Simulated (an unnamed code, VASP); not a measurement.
# Cross-check of ZnO between VASP and the unnamed code

Aim: how closely do two programs agree when they are given the same cell, functional and k mesh? The cell comes out of the VASP series on this material, whose earlier steps may have relaxed, scaled or displaced it; both programs get it as it stands.

Calculated with the unnamed code; plane waves, with VASP 6.6.1 beside it; relaxation of cell and atoms at LDA.

## 1. The starting structure

Symmetry: P6_3mc, No. 186, hexagonal system. The conventional cell has a = 3.196 Å, b = 3.196 Å, c = 5.165 Å, α = 90.00°, β = 90.00°, γ = 120.00°. Nearest to Zn lie 4 O at 1.95 Å. O has 4 Zn at 1.95 Å nearest. Farther neighbours and most contacts between anions are not listed.

## 2. VASP: relaxation of cell and atoms, LDA

The relaxed volume is the usual yardstick between codes: its relative difference is about their pressure difference at one cell divided by the bulk modulus.

Lines of VASP's logs that name or quote its potential files are left out.

File INCAR:

```
SYSTEM = ZnO
PREC = Accurate
ENCUT = 520
EDIFF = 1E-07
NELM = 120
ISMEAR = 0
SIGMA = 0.02
LREAL = .FALSE.
ALGO = Normal
GGA = CA
NBANDS = 44
LORBIT = 11
LWAVE = .FALSE.
LCHARG = .FALSE.
KPAR = 24
IBRION = 2
NSW = 40
ISIF = 3
EDIFFG = -0.005
POTIM = 0.4
```

File POSCAR:

```
ZnO
1.0
    3.1955361836      0.0000000000      0.0000000000
    0.0000000000      5.1652450749      0.0000000000
    0.0000000000      0.0000000000      5.5349785523
Zn O
4 4
Direct
    0.0000000000      0.0017569536      0.9999996765
    0.5000000000      0.0017569536      0.4999996765
    0.0000000000      0.5017569536      0.3333336565
    0.5000000000      0.5017569536      0.8333336565
    0.0000000000      0.3802430464      0.0000052566
    0.5000000000      0.3802430464      0.5000052566
    0.0000000000      0.8802430464      0.3333280764
    0.5000000000      0.8802430464      0.8333280764
```

File KPOINTS:

```
Automatic mesh
0
Gamma
8 5 5
0 0 0
```

Potentials, in the order of the species: Zn and O (LDA family, release 64).

The run is started by

```
mpirun -np 24 vasp_std
```

Numbers of over 12 decimals in the logs are rounded to 6 here.

Log:

```text
[banner, memory and clock lines left out]
running   24 mpi-ranks, on    1 nodes
 distrk:  each k-point on    1 cores,   24 groups
 distr:  one band on    1 cores,    1 groups

 POSCAR found type information on POSCAR ZnO
 POSCAR found :  2 types and       8 ions
|                                                                             |
|           W    W    AA    RRRRR   N    N  II  N    N   GGGG   !!!           |
|           W    W   A  A   R    R  NN   N  II  NN   N  G    G  !!!           |
|           W    W  A    A  R    R  N N  N  II  N N  N  G       !!!           |
|           W WW W  AAAAAA  RRRRR   N  N N  II  N  N N  G  GGG   !            |
|           WW  WW  A    A  R   R   N   NN  II  N   NN  G    G                |
|           W    W  A    A  R    R  N    N  II  N    N   GGGG   !!!           |
|                                                                             |
|     For optimal performance we recommend to set                             |
|       NCORE = 2 up to number-of-cores-per-socket                            |
|     NCORE specifies how many cores store one orbital (NPAR=cpu/NCORE).      |
|     This setting can greatly improve the performance of VASP for DFT.       |
|     The default, NCORE=1 might be grossly inefficient on modern             |
|     multi-core architectures or massively parallel machines. Do your        |
|     Unfortunately you need to use the default for GW and RPA                |
|     calculations (for HF NCORE is supported but not extensively tested      |
|     yet).                                                                   |
|                                                                             |

 LDA part: xc-table for (Slater(with rela. corr.)+CA(PZ))
 , standard interpolation
 POSCAR, INCAR and KPOINTS ok, starting setup
 FFT: planning ... GRIDC
 FFT: planning ... GRID_SOFT
 FFT: planning ... GRID
 WAVECAR not read
 entering main loop
       N       E                     dE             d eps       ncg     rms          rms(c)
DAV:   1     0.760292848973E+03    0.76029E+03   -0.35347E+04  3992   0.243E+03
DAV:   2     0.733950909514E+02   -0.68690E+03   -0.65796E+03  4008   0.549E+02
DAV:   3    -0.420664539450E+02   -0.11546E+03   -0.11310E+03  4196   0.208E+02
DAV:   4    -0.483949669455E+02   -0.63285E+01   -0.62813E+01  4676   0.504E+01
DAV:   5    -0.484650810539E+02   -0.70114E-01   -0.70017E-01  4420   0.563E+00    0.218E+01
DAV:   6    -0.421126045773E+02    0.63525E+01   -0.20597E+01  6372   0.715E+01    0.139E+01
DAV:   7    -0.424469024822E+02   -0.33430E+00   -0.55754E+00  4152   0.193E+01    0.816E+00
DAV:   8    -0.424606398480E+02   -0.13737E-01   -0.18857E+00  5300   0.960E+00    0.277E+00
DAV:   9    -0.423094111402E+02    0.15123E+00   -0.42854E-01  6224   0.908E+00    0.580E-01
DAV:  10    -0.423172817038E+02   -0.78706E-02   -0.13781E-01  4108   0.207E+00    0.162E-01
DAV:  11    -0.423170996793E+02    0.18202E-03   -0.39883E-03  4512   0.452E-01    0.850E-02
DAV:  12    -0.423170306979E+02    0.68981E-04   -0.34179E-04  4544   0.341E-01    0.394E-02
DAV:  13    -0.423170145217E+02    0.16176E-04   -0.20102E-04  5784   0.125E-01    0.204E-02
DAV:  14    -0.423170100956E+02    0.44261E-05   -0.23204E-05  4404   0.372E-02    0.903E-03
DAV:  15    -0.423170096143E+02    0.48133E-06   -0.21816E-06  4428   0.882E-03    0.472E-03
DAV:  16    -0.423170095198E+02    0.94564E-07   -0.46529E-08  2424   0.421E-03
   1 F= -.42317010E+02 E0= -.42317010E+02  d E =-.423170E+02
 curvature:   0.00 expect dE= 0.000E+00 dE for cont linesearch  0.000E+00
 trial: gam= 0.00000 g(F)=  0.962E-06 g(S)=  0.113E-05 ort = 0.000E+00 (trialstep = 0.100E+01)
 search vector abs. value=  0.209E-05
 reached required accuracy - stopping structural energy minimisation
```

OUTCAR, selected parts (step 2):

```text
ion  position               nearest neighbor table
   1  0.000  0.002  1.000-   7 1.95   8 1.95   8 1.95   5 1.95
   2  0.500  0.002  0.500-   8 1.95   7 1.95   7 1.95   6 1.95
   3  0.000  0.502  0.333-   5 1.95   6 1.95   6 1.95   7 1.95
   4  0.500  0.502  0.833-   6 1.95   5 1.95   5 1.95   8 1.95
   5  0.000  0.380  0.000-   3 1.95   4 1.95   4 1.95   1 1.95
   6  0.500  0.380  0.500-   4 1.95   3 1.95   3 1.95   2 1.95
   7  0.000  0.880  0.333-   1 1.95   2 1.95   2 1.95   3 1.95
   8  0.500  0.880  0.833-   2 1.95   1 1.95   1 1.95   4 1.95

  LATTYP: Found a simple orthorhombic cell.
 ALAT       =     3.1955361836
 B/A-ratio  =     1.6163938626
 C/A-ratio  =     1.7320969735

 Subroutine GETGRP returns: Found  4 space group operations
 (whereof  2 operations were pure point group operations)

The static configuration has the point symmetry C_1h.
 The point group associated with its full space group is C_2v.

 Found     45 irreducible k-points:

   k-points           NKPTS =     45   k-points in BZ     NKDIM =     45   number of bands    NBANDS=     44

   dimension x,y,z NGX =    24 NGY =   40 NGZ =   42
   dimension x,y,z NGXF=    48 NGYF=   80 NGZF=   84

   ENCUT  =  520.0 eV  38.22 Ry    6.18 a.u.   5.94  9.60 10.29*2*pi/ulx,y,z

   NELECT =      72.0000    total number of electrons

 k-points in reciprocal lattice and weights: Automatic mesh
   0.00000000  0.00000000  0.00000000       0.005
   0.12500000  0.00000000  0.00000000       0.010
   0.25000000  0.00000000  0.00000000       0.010
   0.37500000  0.00000000  0.00000000       0.010
   0.50000000  0.00000000  0.00000000       0.005
   0.00000000  0.20000000  0.00000000       0.010
   0.12500000  0.20000000  0.00000000       0.020
   0.25000000  0.20000000  0.00000000       0.020
   0.37500000  0.20000000  0.00000000       0.020
[...]
0.37500000  0.40000000  0.40000000       0.040
   0.50000000  0.40000000  0.40000000       0.020

 average (electrostatic) potential at core
       1 -36.7434       2 -36.7434       3 -36.7434       4 -36.7434       5 -74.0813
       6 -74.0813       7 -74.0813       8 -74.0813

 E-fermi :   1.3593

 k-point     1 :       0.0000    0.0000    0.0000
  band No.  band energies     occupation
    ...
     32       0.4230      2.00000
     33       0.4231      2.00000
     34       1.1727      2.00000
     35       1.2750      2.00000
     36       1.2751      2.00000
     37       2.0719      0.00000
     38       6.5394      0.00000
     39       7.1333      0.00000
     40       8.0378      0.00000
     41       8.7171      0.00000
    ...

 k-point     2 :       0.1250    0.0000    0.0000
  band No.  band energies     occupation
    ...
     32       0.1358      2.00000
     33       0.2131      2.00000
     34       0.6160      2.00000
     35       1.0906      2.00000
     36       1.1786      2.00000
     37       2.9060      0.00000
     38       7.0392      0.00000
     39       7.5609      0.00000
     40       8.4455      0.00000
     41       8.7287      0.00000
    ...

 k-point     3 :       0.2500    0.0000    0.0000
  band No.  band energies     occupation
    ...
     32      -0.5437      2.00000
     33      -0.3310      2.00000
     34      -0.0183      2.00000
     35       0.8444      2.00000
     36       0.8761      2.00000
     37       4.1845      0.00000
     38       8.1396      0.00000
     39       8.4878      0.00000
     40       8.7354      0.00000
     41       9.0578      0.00000
    ...

  Total       -0.0095899     -0.0070049     -0.0096539      0.0000000      0.0000000      0.0000000
  in kB       -0.1681798     -0.1228466     -0.1693031      0.0000000      0.0000000      0.0000000
  external PRESSURE =      -0.1534432 kB  Pullay stress =       0.0000000 kB

  energy-cutoff  :      520.00
  volume of cell :       91.36
      direct lattice vectors                 reciprocal lattice vectors
     3.195536184  0.000000000  0.000000000     0.312936529  0.000000000  0.000000000
     0.000000000  5.165245075  0.000000000     0.000000000  0.193601656  0.000000000
     0.000000000  0.000000000  5.534978552     0.000000000  0.000000000  0.180669173

 POSITION                                       TOTAL-FORCE (eV/Angst)
 -----------------------------------------------------------------------------------
      0.00000      0.00908      5.53498        -0.000000      0.001765     -0.000029
      1.59777      0.00908      2.76749        -0.000000      0.001765     -0.000029
      0.00000      2.59170      1.84499        -0.000000      0.001765      0.000029
      1.59777      2.59170      4.61248         0.000000      0.001765      0.000029
      0.00000      1.96405      0.00003        -0.000000     -0.001765      0.000023
      1.59777      1.96405      2.76752        -0.000000     -0.001765      0.000023
      0.00000      4.54667      1.84496        -0.000000     -0.001765     -0.000023
      1.59777      4.54667      4.61245        -0.000000     -0.001765     -0.000023
 -----------------------------------------------------------------------------------
    total drift:                                0.000000      0.005215      0.000023

  FREE ENERGIE OF THE ION-ELECTRON SYSTEM (eV)
  ---------------------------------------------------
  free  energy   TOTEN  =       -42.3170095198 eV

  energy  without entropy=      -42.3170095197  energy(sigma->0) =      -42.31700952

 reached required accuracy - stopping structural energy minimisation

 total charge
# of ion       s       p       d       tot
------------------------------------------
    1        0.479   0.538   9.917  10.934
    2        0.479   0.538   9.917  10.934
    3        0.479   0.538   9.917  10.934
    4        0.479   0.538   9.917  10.934
    5        1.536   3.458   0.000   4.994
    6        1.536   3.458   0.000   4.994
    7        1.536   3.458   0.000   4.994
    8        1.536   3.458   0.000   4.994
--------------------------------------------------
tot          8.061  15.986  39.667  63.714

[... 3 further parts left out ...]
```

CONTCAR:

```
ZnO
   1.00000000000000
     3.1955361835999998    0.0000000000000000    0.0000000000000000
     0.0000000000000000    5.1652450748999996    0.0000000000000000
     0.0000000000000000    0.0000000000000000    5.5349785523000001
  Zn              O
     4     4
Direct
     0.0000000000000000    0.0017569536000011    0.9999996765000034
     0.5000000000000000    0.0017569536000011    0.4999996765000034
     0.0000000000000000    0.5017569536000011    0.3333336565000025
     0.5000000000000000    0.5017569536000011    0.8333336565000025
     0.0000000000000000    0.3802430463999968    0.0000052565999979
     0.5000000000000000    0.3802430463999968    0.5000052565999979
     0.0000000000000000    0.8802430463999968    0.3333280764000008
     0.5000000000000000    0.8802430463999968    0.8333280764000008
```

The run keeps the 4 symmetry operations of its start, so it cannot find a distortion of lower symmetry.

(Part 1 of 2 ends here.)

[Lines on the potential files, build, host, timing and source positions are cut from VASP's logs without a mark.]

[Logs are printed without paths, hosts, clocks, repeated set-up lines and the standing remarks that a program may print on its own settings, such as how far it seeks lower states.]

[Hosts, paths, dates, database ids (printed as entryN), source tags and the programs' standing remarks are cut or masked in the printed files.]
